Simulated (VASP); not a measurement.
Energy against volume of AlB2 (AlB2 type). Method: PBE GGA with D4 dispersion, VASP's PBE PAW potentials (set 64) (plane waves; VASP). Numerical set-up: 520 eV cut-off, 12×12×9 Γ-centred mesh, first-order Methfessel-Paxton smearing of 0.10 eV, potentials Al B.

Shape and ions are relaxed at each volume.

```csv
V (Å³/atom),E (eV/atom)
8.053,-6.08876
8.302,-6.09386
8.551,-6.08988
8.800,-6.07856
```

### Question
Fit these four points and predict the energy of the run at 7.804 Å³/atom.

### Answer
A cubic in V^(−2/3), the third-order Birch-Murnaghan form, passes through the four points with V0 = 8.31 Å³/atom and B0 = 193 GPa, and gives -6.0724 eV/atom there. The run gave -6.0732 eV/atom, -0.8 meV/atom from the fit; all five points give B0 = 189 GPa.

The compound is AlB2 in the AlB2 type structure. It was relaxed first.
